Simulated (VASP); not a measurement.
A 71-atom supercell of AlN (wurtzite) holds O on the N site with a neighbouring Al vacancy in charge state +1. It is relaxed twice, with the total moment held at 1 and at 3 μB. Method: PBE GGA, VASP's PBE PAW potentials (set 64) (plane waves; VASP). Run with PREC = Normal, LREAL = Auto, ISYM = 0, NELECT = 285.0, EDIFF = 1E-5, 400 eV cut-off, 1×1×1 Γ-centred mesh, Gaussian smearing of 0.050 eV, potentials Al N O.

The cell is charged, with a uniform compensating background. The supercell is sampled at Γ alone, which is coarse: total energies, pressure and levels can be off, energies of defects by several tenths of an eV.

Task: Which spin state lies lower, and by how much?

Result: The state with 1 μB lies lower, by 0.06 eV.

The cell is a supercell with a defect, built from AlN (wurtzite).
